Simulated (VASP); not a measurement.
# K16Cl in VASP: single point with PBEsol

Aim: the single point of K16Cl with PBEsol.

Program: VASP 6.6.1. These are calculated values, not measurements. Logs are shortened: lines on timing, memory, paths and dates and some standing lists are left out, and cuts for length are marked.

### Step 1. The cell of the first run

The cell holds a slab with vacuum, 17 atoms: a = 10.460 Å, b = 9.059 Å, c = 22.095 Å, α = 90.00°, β = 90.00°, γ = 54.74°.

### Step 2. Single point, PBEsol

INCAR reads:

```
SYSTEM = K16Cl
PREC     = Accurate       ! precision mode
ENCUT    = 520            ! plane-wave cutoff, eV
EDIFF    = 1E-7           ! SCF threshold, eV
ISMEAR   = -1             ! smearing method
SIGMA    = 0.1            ! smearing width, eV
LREAL    = Auto         
LASPH    = .True.         ! aspherical terms in the spheres
NELM     = 100            ! most SCF steps
ALGO     = Normal         ! electronic algorithm
ISIF     = 2              ! what is computed and relaxed
LWAVE    = .False.        ! write WAVECAR
LCHARG   = .False.        ! write CHGCAR
GGA      = PS             ! functional
NBANDS   = 90             ! bands
```

KPOINTS reads:

```
Automatic mesh
0
Gamma
  2 2 1
  0 0 0
```

POSCAR reads:

```
K16Cl
1.0
   10.4600000000      0.0000000000      0.0000000000
    5.2300000000      7.3963370000      0.0000000000
    0.0000000000      0.0000000000     22.0945050000
K Cl
16 1
Direct
   -0.2500000000      0.5000000000      0.0452601000
    0.2500000000      0.5000000000      0.0452601000
   -0.2500000000      1.0000000000      0.0452601000
    0.2500000000      1.0000000000      0.0452601000
   -0.0005913777      0.0012462932      0.2108247040
    0.5021213176     -0.0041072521      0.2123201553
    0.0061087705      0.4990524130      0.2130379165
    0.4949194464      0.4990790442      0.2130206376
   -0.2512228966      0.5025187327      0.3733715011
    0.2527663122      0.4947033409      0.3837114432
   -0.2411087938      0.9946586663      0.3743524897
    0.2465503074      0.9948247677      0.3743107141
   -0.0006877304      0.0016782205      0.5497315859
    0.5014486021     -0.0028074017      0.5346353418
   -0.0018197554      0.4885549540      0.5508503738
    0.5135057566      0.4883142282      0.5507575074
    0.8171908894      0.3659886191      0.6028069349
```

Potentials or basis: VASP PAW PBE potentials, release 64 (K_sv, Cl).

On the command line:

```sh
$ cat potpaw_PBE.64/K_sv/POTCAR potpaw_PBE.64/Cl/POTCAR > POTCAR
$ mpirun -np 1 vasp_std > vasp.out
```

OUTCAR:

```text
SYSTEM = K16Cl
   PREC = Accurate
   ENCUT = 520
   EDIFF = 1E-7
   ISMEAR = -1
   LREAL = Auto
   LASPH = .True.
   NELM = 100
   ISIF = 2
   GGA = PS

 ion  position               nearest neighbor table
   1  0.750  0.500  0.045-
   2  0.250  0.500  0.045-
   3  0.750  0.000  0.045-
   4  0.250  0.000  0.045-
   5  0.999  0.001  0.211-
   6  0.502  0.996  0.212-
   7  0.006  0.499  0.213-
   8  0.495  0.499  0.213-
   9  0.749  0.503  0.373-
  10  0.253  0.495  0.384-
  11  0.759  0.995  0.374-
  12  0.247  0.995  0.374-
  13  0.999  0.002  0.550-  17 2.94
  14  0.501  0.997  0.535-
  15  0.998  0.489  0.551-  17 2.93
  16  0.514  0.488  0.551-  17 2.93
  17  0.817  0.366  0.603-  15 2.93  16 2.93  13 2.94

  LATTYP: Found a base centered orthorhombic cell.
 ALAT       =    10.4600000000
 B/A-ratio  =     1.4142135755
 C/A-ratio  =     2.1122853728

  Lattice vectors:

 A1 = (   5.2300000000,  -7.3963370000,   0.0000000000)
 A2 = (   5.2300000000,   7.3963370000,   0.0000000000)
 A3 = (   0.0000000000,   0.0000000000,  22.0945050000)

Analysis of symmetry for initial positions (statically):
=====================================================================
 Subroutine PRICEL returns:
 Original cell was already a primitive cell.

 Routine SETGRP: Setting up the symmetry group for a
 base centered orthorhombic supercell.

 Subroutine GETGRP returns: Found  1 space group operations
 (whereof  1 operations were pure point group operations)
 out of a pool of  8 trial point group operations.

The static configuration has the point symmetry C_1 .

Analysis of symmetry for dynamics (positions and initial velocities):
=====================================================================
 Subroutine PRICEL returns:
 Original cell was already a primitive cell.

 Routine SETGRP: Setting up the symmetry group for a
 base centered orthorhombic supercell.

 Subroutine GETGRP returns: Found  1 space group operations
 (whereof  1 operations were pure point group operations)
 out of a pool of  8 trial point group operations.

The dynamic configuration has the point symmetry C_1 .

 Subroutine INISYM returns: Found  1 space group operations
 (whereof  1 operations are pure point group operations),
 and found     1 'primitive' translations

----------------------------------------------------------------------------------------

                                     Primitive cell

  volume of cell :    1709.3565

  direct lattice vectors                    reciprocal lattice vectors
    10.460000000  0.000000000  0.000000000     0.095602294 -0.067601030  0.000000000
     5.230000000  7.396337000  0.000000000     0.000000000  0.135202060  0.000000000
     0.000000000  0.000000000 22.094505000     0.000000000  0.000000000  0.045260122

  length of vectors
    10.460000000  9.058625780 22.094505000     0.117088419  0.135202060  0.045260122

  position of ions in fractional coordinates (direct lattice)
     0.750000000  0.500000000  0.045260100
     0.250000000  0.500000000  0.045260100
     0.750000000  0.000000000  0.045260100
     0.250000000  0.000000000  0.045260100
     0.999408622  0.001246293  0.210824704
     0.502121318  0.995892748  0.212320155
[... 9 lines left out ...]
     0.513505757  0.488314228  0.550757507
     0.817190889  0.365988619  0.602806935

  ion indices of the primitive-cell ions
   primitive index   ion index
                 1           1
                 2           2
                 3           3
                 4           4
                 5           5
                 6           6
[... 9 lines left out ...]
                16          16
                17          17

----------------------------------------------------------------------------------------

 KPOINTS: Automatic mesh

Automatic generation of k-mesh.
 Grid dimensions read from file:
 generate k-points for:    2    2    1

 Generating k-lattice:

  Cartesian coordinates                     Fractional coordinates (reciprocal lattice)
     0.047801147 -0.033800515  0.000000000     0.500000000 -0.000000000  0.000000000
     0.000000000  0.067601030  0.000000000     0.000000000  0.500000000  0.000000000
     0.000000000  0.000000000  0.045260122     0.000000000  0.000000000  1.000000000

  Length of vectors
     0.058544210  0.067601030  0.045260122

  Shift w.r.t. Gamma in fractional coordinates (k-lattice)
     0.000000000  0.000000000  0.000000000

 Subroutine IBZKPT returns following result:
 ===========================================

 Found      4 irreducible k-points:

 Following reciprocal coordinates:
            Coordinates               Weight
  0.000000  0.000000  0.000000      1.000000
  0.500000  0.000000  0.000000      1.000000
  0.500000  0.500000  0.000000      1.000000
  0.000000  0.500000  0.000000      1.000000
   k-points           NKPTS =      4   k-points in BZ     NKDIM =      4   number of bands    NBANDS=     90
   number of dos      NEDOS =    301   number of ions     NIONS =     17
   total plane-waves  NPLWV = 940800
   dimension x,y,z NGX =    80 NGY =   70 NGZ =  168
   dimension x,y,z NGXF=   160 NGYF=  140 NGZF=  336
   ions per type =              16   1
   NGX,Y,Z   is equivalent  to a cutoff of  12.71, 12.85, 12.64 a.u.
   NGXF,Y,Z  is equivalent  to a cutoff of  25.43, 25.69, 25.28 a.u.
 SYSTEM =  K16Cl
   PREC   = accura    normal or accurate (medium, high low for compatibility)
   ISTART =      0    job   : 0-new  1-cont  2-samecut
   ICHARG =      2    charge: 1-file 2-atom 10-const
   ISPIN  =      1    spin polarized calculation?
   LNONCOLLINEAR =      F non collinear calculations
   LSORBIT =      F    spin-orbit coupling
   LASPH  =      T    aspherical Exc in radial PAW
   ENCUT  =  520.0 eV  38.22 Ry    6.18 a.u.  19.45 16.84 41.08*2*pi/ulx,y,z
   NELM   =    100;   NELMIN=  2; NELMDL= -5     # of ELM steps
   EDIFF  = 0.1E-06   stopping-criterion for ELM
   LREAL  =      T    real-space projection
   EDIFFG = 0.1E-05   stopping-criterion for IOM
   NSW    =      0    number of steps for IOM
   IBRION =     -1    ionic relax: 0-MD 1-quasi-New 2-CG
   NFREE  =      0    steps in history (QN), initial steepest desc. (CG)
   ISIF   =      2    stress and relaxation
   ISYM   =      2    0-nonsym 1-usesym 2-fastsym
   POTIM  = 0.5000    time-step for ionic-motion
   TEBEG  =    0.0;   TEEND  =   0.0 temperature during run
   PSTRESS=    0.0 pullay stress
   NELECT =     151.0000    total number of electrons
   NUPDOWN=      -1.0000    fix difference up-down
   EMIN   =  10.00;   EMAX   =-10.00  energy-range for DOS
   EFERMI =   0.00;   METHOD = LEGACY
   ISMEAR =    -1;   SIGMA  =   0.10  broadening in eV -4-tet -1-fermi 0-gaus
   EFERMI_NEDOS =   21; number of points for ismear=-14 and -15
   IALGO  =     38    algorithm
   IMIX   =      4    mixing-type and parameters
     AMIX     =   0.40;   BMIX     =  1.00
     AMIX_MAG =   1.60;   BMIX_MAG =  1.00
  volume/ion in A,a.u.               =     100.55       678.55
  Fermi-wavevector in a.u.,A,eV,Ry     =   0.729104  1.377807  7.232761  0.531593
  Thomas-Fermi vector in A             =   1.820743
   LORBIT       =      0    0 simple, 1 ext, 2 COOP (PROOUT), +10 PAW based schemes
   GGA     = PS    functional components
   LHFCALC =     F    Hartree Fock is set to
   AEXX    =    0.0000 exact exchange contribution
   IVDW    =     0    specifies the selected vdW correction
   LEPSILON=     F    determine dielectric tensor
   LRPA    =     F    only Hartree local field effects (RPA)
 non-spin polarized calculation
  energy-cutoff  :      520.00
  volume of cell :     1709.36
 maximum number of plane-waves:     46044
 NGX is ok and might be reduce to    80
   NGX = 39   NGY = 33   NGZ = 83

 number of electron     151.0000002 magnetization

 Free energy of the ion-electron system (eV)
  ---------------------------------------------------
  ext. energy  EPLUGINS =         0.00000000
  ---------------------------------------------------
  free energy    TOTEN  =       -22.35877463 eV

  energy without entropy =      -21.89984538  energy(sigma->0) =      -22.12931000

 E-fermi :  -0.7219     XC(G=0):  -4.4021

 val. band max:       -0.7999218486   @ k =   0.5000   0.5000   0.0000
 cond. band min:      -0.6748841132   @ k =   0.0000   0.0000   0.0000
 fundamental gap:      0.1250377354
 Fermi energy:        -0.7219167222

 k-point     1 :       0.0000    0.0000    0.0000
  band No.  band energies     occupation
      1     -32.9878      2.00000
      2     -32.9549      2.00000
      3     -32.9509      2.00000
      4     -32.9508      2.00000
      5     -32.9427      2.00000
      6     -32.7544      2.00000
[... 79 lines left out ...]
     86       0.2265      0.00015
     87       0.2903      0.00008

 k-point     2 :       0.5000    0.0000    0.0000
  band No.  band energies     occupation
      1     -32.9878      2.00000
      2     -32.9546      2.00000
      3     -32.9512      2.00000
      4     -32.9507      2.00000
      5     -32.9428      2.00000
      6     -32.7544      2.00000
[... 79 lines left out ...]
     86       0.4446      0.00002
     87       0.6288      0.00000

 k-point     3 :       0.5000    0.5000    0.0000
  band No.  band energies     occupation
      1     -32.9878      2.00000
      2     -32.9546      2.00000
      3     -32.9512      2.00000
      4     -32.9507      2.00000
      5     -32.9428      2.00000
      6     -32.7544      2.00000
[... 79 lines left out ...]
     86       0.4447      0.00002
     87       0.6288      0.00000

 k-point     4 :       0.0000    0.5000    0.0000
  band No.  band energies     occupation
      1     -32.9878      2.00000
      2     -32.9542      2.00000
      3     -32.9512      2.00000
      4     -32.9509      2.00000
      5     -32.9430      2.00000
      6     -32.7544      2.00000
[... 79 lines left out ...]
     86       0.6255      0.00000
     87       0.8011      0.00000
 [bands above 87 left out]

------------------------ aborting loop because EDIFF is reached ----------------------------------------

  FORCE on cell =-STRESS in cart. coord.  units (eV):
  Direction    XX          YY          ZZ          XY          YZ          ZX
  --------------------------------------------------------------------------------------
  -------------------------------------------------------------------------------------
  Total       -0.3721879     -0.2915594     -0.1230463      0.0010151      0.0479614     -0.0019223
  in kB       -0.3488511     -0.2732782     -0.1153311      0.0009515      0.0449541     -0.0018018
  external PRESSURE =      -0.2458201 kB  Pullay stress =       0.0000000 kB

 VOLUME and BASIS-vectors are now :
 -----------------------------------------------------------------------------
  energy-cutoff  :      520.00
  volume of cell :     1709.36
      direct lattice vectors                 reciprocal lattice vectors
    10.460000000  0.000000000  0.000000000     0.095602294 -0.067601030  0.000000000
     5.230000000  7.396337000  0.000000000     0.000000000  0.135202060  0.000000000
     0.000000000  0.000000000 22.094505000     0.000000000  0.000000000  0.045260122

 POSITION                                       TOTAL-FORCE (eV/Angst)
 -----------------------------------------------------------------------------------
     10.46000      3.69817      1.00000         0.000864     -0.001379      0.006811
      5.23000      3.69817      1.00000         0.000801     -0.000189     -0.006178
      7.84500      0.00000      1.00000        -0.000422      0.000266     -0.001919
      2.61500      0.00000      1.00000         0.002105      0.000279     -0.001866
     10.46033      0.00922      4.65807        -0.000623      0.002202     -0.007564
     10.46071      7.36596      4.69111        -0.000465     -0.000651     -0.005220
[... 9 lines left out ...]
      7.92515      3.61174     12.16871        -0.003238      0.004433      0.002617
     10.46194      2.70698     13.31872        -0.002690      0.014254      0.008846
 -----------------------------------------------------------------------------------
    total drift:                               -0.013418      0.002876     -0.016482

  FREE ENERGIE OF THE ION-ELECTRON SYSTEM (eV)
  ---------------------------------------------------
  free  energy   TOTEN  =       -22.3587746339 eV

  energy  without entropy=      -21.8998453754  energy(sigma->0) =      -22.12931000
```

It took 52 min on 1 thread of Intel Xeon 8259CL, shared host; peak memory 1.7 GiB.

Results:

```
Free energy            : -22.3588 eV
Largest force          : 0.022 eV/Å
Band gap on the k mesh : zero (an odd number of electrons rules out a gap without spin polarisation)
```

Forces on the atoms (eV/Å):
```
K    0.001 -0.001  0.007
K    0.001  0.000 -0.006
K    0.000  0.000 -0.002
K    0.002  0.000 -0.002
K   -0.001  0.002 -0.008
K    0.000 -0.001 -0.005
K    0.000 -0.001  0.002
K    0.000  0.001  0.002
K    0.001 -0.004  0.006
K   -0.002  0.002 -0.011
K    0.000  0.000 -0.001
K   -0.003 -0.001  0.000
K    0.001  0.002 -0.002
K    0.001 -0.021  0.008
K    0.006  0.003  0.002
K   -0.003  0.004  0.003
Cl  -0.003  0.014  0.009
```

Caveat: the k points lie up to 0.37 Å⁻¹ apart, too coarse for converged energies and pressures of a metal; there is no dipole correction, which matters where the two faces differ; the PAW data sets were made with another functional, which shifts forces and pressure a little; an odd number of electrons without spin polarisation forces a metal; a magnetic or distorted state may lie lower.

The gap in the log of VASP goes by the Fermi energy; the results here count the filled bands.